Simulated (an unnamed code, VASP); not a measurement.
# CeO2 in two plane-wave programs

One calculation is typed for both programs; each brings its own data sets. How far apart do they land? The cell is taken from a series of runs on this material, whose earlier steps may have relaxed, scaled, displaced or heated it; both programs get it as it stands.

Calculated with the unnamed code; plane waves, with VASP 6.6.1 beside it; HSE06.

## (1) The structure

The structure is cubic, space group Fm-3m (No. 225). Conventional cell: a = 5.470 Å, b = 5.470 Å, c = 5.470 Å, α = 90.00°, β = 90.00°, γ = 90.00°. Ce has 8 O at 2.37 Å nearest. Nearest to O lie 4 Ce at 2.37 Å. Farther neighbours and most contacts between anions are not listed.

As a file:

```xyz
3
Lattice="0.0000 2.7348 2.7348 2.7348 0.0000 2.7348 2.7348 2.7348 0.0000" Properties=species:S:1:pos:R:3 pbc="T T T"
Ce    0.0000    0.0000    0.0000
O     1.3674    1.3674    1.3674
O     4.1022    4.1022    4.1022
```

## (2) VASP: single point, HSE06

A single point takes one fixed geometry, so differences don't come from the geometry; what else differs is listed under the comparison.

Lines of VASP's logs that name or quote its potential files are left out.

The run reads the wave functions of an earlier VASP run, which isn't shown here.

File INCAR:

```
SYSTEM = CeO2
PREC = Accurate
ENCUT = 520
EDIFF = 1E-06
NELM = 100
ISMEAR = -1
SIGMA = 0.02
LREAL = .FALSE.
ALGO = Normal
LHFCALC = .TRUE.
AEXX = 0.25
GGA = PE
HFSCREEN = 0.208
LASPH = .TRUE.
NBANDS = 18
PRECFOCK = Fast
LORBIT = 11
LWAVE = .FALSE.
LCHARG = .FALSE.
KPAR = 8
ISIF = 2
```

File POSCAR:

```
CeO2
1.0
    0.0000000000      2.7348120108      2.7348120108
    2.7348120108      0.0000000000      2.7348120108
    2.7348120108      2.7348120108      0.0000000000
Ce O
1 2
Direct
    0.0000000000      0.0000000000      0.0000000000
    0.2500000000      0.2500000000      0.2500000000
    0.7500000000      0.7500000000      0.7500000000
```

File KPOINTS:

```
Automatic mesh
0
Gamma
6 6 6
0 0 0
```

The projector-augmented-wave data sets are Ce and O (PBE family, release 64).

On the command line:

```console
$ mpirun -np 8 vasp_std
```

Numbers of over 12 decimals in the logs are rounded to 6 here.

The log of the run:

```text
[banner, memory and clock lines left out]
running    8 mpi-ranks, on    1 nodes
 distrk:  each k-point on    1 cores,    8 groups
 distr:  one band on    1 cores,    1 groups

 POSCAR found type information on POSCAR CeO
 POSCAR found :  2 types and       3 ions
|                                                                             |
|           W    W    AA    RRRRR   N    N  II  N    N   GGGG   !!!           |
|           W    W   A  A   R    R  NN   N  II  NN   N  G    G  !!!           |
|           W    W  A    A  R    R  N N  N  II  N N  N  G       !!!           |
|           W WW W  AAAAAA  RRRRR   N  N N  II  N  N N  G  GGG   !            |
|           WW  WW  A    A  R   R   N   NN  II  N   NN  G    G                |
|           W    W  A    A  R    R  N    N  II  N    N   GGGG   !!!           |
|                                                                             |
|     For optimal performance we recommend to set                             |
|       NCORE = 2 up to number-of-cores-per-socket                            |
|     NCORE specifies how many cores store one orbital (NPAR=cpu/NCORE).      |
|     This setting can greatly improve the performance of VASP for DFT.       |
|     The default, NCORE=1 might be grossly inefficient on modern             |
|     multi-core architectures or massively parallel machines. Do your        |
|     Unfortunately you need to use the default for GW and RPA                |
|     calculations (for HF NCORE is supported but not extensively tested      |
|     yet).                                                                   |
|                                                                             |

 LDA part: xc-table for (Slater+PW92), standard interpolation
 found WAVECAR, reading the header
 POSCAR, INCAR and KPOINTS ok, starting setup
 FFT: planning ... GRIDC
 FFT: planning ... GRID_SOFT
 FFT: planning ... GRID
 reading WAVECAR
 the WAVECAR file was read successfully
 initial charge from wavefunction
 entering main loop
       N       E                     dE             d eps       ncg     rms          rms(c)
DAV:   1    -0.326024573209E+02   -0.32602E+02   -0.41481E+00   728   0.312E+01    0.807E+00
DAV:   2    -0.320904752519E+02    0.51198E+00   -0.17295E+00   696   0.152E+01    0.149E+00
DAV:   3    -0.321640031044E+02   -0.73528E-01   -0.24510E-01   874   0.481E+00    0.118E+00
DAV:   4    -0.321427587677E+02    0.21244E-01   -0.19569E-01   844   0.479E+00    0.764E-01
DAV:   5    -0.321453207765E+02   -0.25620E-02   -0.11904E-02   672   0.139E+00    0.146E-01
DAV:   6    -0.321459028130E+02   -0.58204E-03   -0.10109E-02   978   0.947E-01    0.219E-01
DAV:   7    -0.321456116694E+02    0.29114E-03   -0.20618E-03   784   0.632E-01    0.102E-01
DAV:   8    -0.321457083470E+02   -0.96678E-04   -0.17820E-04   864   0.121E-01    0.731E-02
DAV:   9    -0.321456906453E+02    0.17702E-04   -0.17205E-04   834   0.143E-01    0.302E-02
DAV:  10    -0.321456935195E+02   -0.28743E-05   -0.11732E-05   732   0.470E-02    0.240E-02
DAV:  11    -0.321456951818E+02   -0.16622E-05   -0.96461E-06   886   0.302E-02    0.178E-02
DAV:  12    -0.321456954922E+02   -0.31047E-06   -0.19175E-06   498   0.187E-02
   1 F= -.32145695E+02 E0= -.32145695E+02  d E =-.181636E-12
```

OUTCAR, selected parts (step 2):

```text
ion  position               nearest neighbor table
   1  0.000  0.000  0.000-   3 2.37   3 2.37   3 2.37   2 2.37   3 2.37   2 2.37   2 2.37   2 2.37

  LATTYP: Found a face centered cubic cell.
 ALAT       =     5.4696240216

 Subroutine GETGRP returns: Found 48 space group operations
 (whereof 48 operations were pure point group operations)

The static configuration has the point symmetry O_h .

 Found     16 irreducible k-points:

   k-points           NKPTS =     16   k-points in BZ     NKDIM =    216   number of bands    NBANDS=     18

   dimension x,y,z NGX =    30 NGY =   30 NGZ =   30
   dimension x,y,z NGXF=    60 NGYF=   60 NGZF=   60

   ENCUT  =  520.0 eV  38.22 Ry    6.18 a.u.   7.19  7.19  7.19*2*pi/ulx,y,z

   NELECT =      24.0000    total number of electrons

 k-points in reciprocal lattice and weights: Automatic mesh
   0.00000000  0.00000000  0.00000000       0.005
   0.16666667  0.00000000  0.00000000       0.037
   0.33333333  0.00000000  0.00000000       0.037
   0.50000000  0.00000000  0.00000000       0.019
   0.16666667  0.16666667  0.00000000       0.028
   0.33333333  0.16666667  0.00000000       0.111
   0.50000000  0.16666667  0.00000000       0.111
  -0.33333333  0.16666667  0.00000000       0.111
  -0.16666667  0.16666667  0.00000000       0.056
[...]
-0.33333333  0.33333333  0.16666667       0.111
  -0.33333333  0.50000000  0.16666667       0.056

  exchange ACFDT corr.  =         0.00000000  see jH, gK, PRB 81, 115126

 average (electrostatic) potential at core
       1 -74.5917       2 -61.7635       3 -61.7635

 E-fermi :   4.6194

 k-point     1 :       0.0000    0.0000    0.0000
  band No.  band energies     occupation
    ...
      8       0.0608      2.00000
      9       0.0608      2.00000
     10       3.6282      2.00000
     11       3.6282      2.00000
     12       3.6282      2.00000
     13       8.0224      0.00000
     14       8.0812      0.00000
     15       8.0812      0.00000
     16       8.0812      0.00000
     17       8.6141      0.00000
    ...

 k-point     2 :       0.1667    0.0000    0.0000
  band No.  band energies     occupation
    ...
      8       0.3205      2.00000
      9       0.7506      2.00000
     10       3.3655      2.00000
     11       3.5061      2.00000
     12       3.5061      2.00000
     13       8.0402      0.00000
     14       8.0402      0.00000
     15       8.0542      0.00000
     16       8.0837      0.00000
     17       8.3905      0.00000
    ...

 k-point     3 :       0.3333    0.0000    0.0000
  band No.  band energies     occupation
    ...
      8       0.8130      2.00000
      9       2.0868      2.00000
     10       3.0097      2.00000
     11       3.3491      2.00000
     12       3.3491      2.00000
     13       7.8656      0.00000
     14       7.9300      0.00000
     15       7.9300      0.00000
     16       8.0888      0.00000
     17       8.2567      0.00000
    ...

  Total       -2.0160041     -2.0160041     -2.0160041      0.0000000      0.0000000      0.0000000
  in kB      -78.9568046    -78.9568046    -78.9568046      0.0000000      0.0000000      0.0000000
  external PRESSURE =     -78.9568046 kB  Pullay stress =       0.0000000 kB

  energy-cutoff  :      520.00
  volume of cell :       40.91
      direct lattice vectors                 reciprocal lattice vectors
     0.000000000  2.734812011  2.734812011    -0.182827923  0.182827923  0.182827923
     2.734812011  0.000000000  2.734812011     0.182827923 -0.182827923  0.182827923
     2.734812011  2.734812011  0.000000000     0.182827923  0.182827923 -0.182827923

 POSITION                                       TOTAL-FORCE (eV/Angst)
 -----------------------------------------------------------------------------------
      0.00000      0.00000      0.00000        -0.000000      0.000000     -0.000000
      1.36741      1.36741      1.36741         0.000000      0.000000      0.000000
      4.10222      4.10222      4.10222        -0.000000     -0.000000     -0.000000
 -----------------------------------------------------------------------------------
    total drift:                               -0.000000     -0.000000      0.000002

  FREE ENERGIE OF THE ION-ELECTRON SYSTEM (eV)
  ---------------------------------------------------
  free  energy   TOTEN  =       -32.1456954922 eV

  energy  without entropy=      -32.1456954922  energy(sigma->0) =      -32.14569549

 total charge
# of ion       s       p       d       f       tot
--------------------------------------------------
    1        2.022   5.835   0.863   0.737   9.458
    2        1.574   3.476   0.000   0.000   5.051
    3        1.574   3.476   0.000   0.000   5.051
--------------------------------------------------
tot          5.171  12.788   0.863   0.737  19.559

[... 3 further parts left out ...]
```

This run has no spin polarisation, so a moment on Ce, if there is one, isn't seen.

[end of part 1 of 2]

[Lines on the potential files, build, host, timing and source positions are cut from VASP's logs without a mark.]

[Logs are printed without paths, hosts, clocks, repeated set-up lines and the standing remarks that a program may print on its own settings, such as how far it seeks lower states.]

[Hosts, paths, dates, database ids (printed as entryN), source tags and the programs' standing remarks are cut or masked in the printed files.]

[VASP runs that did not converge can be left out without a line of their own.]
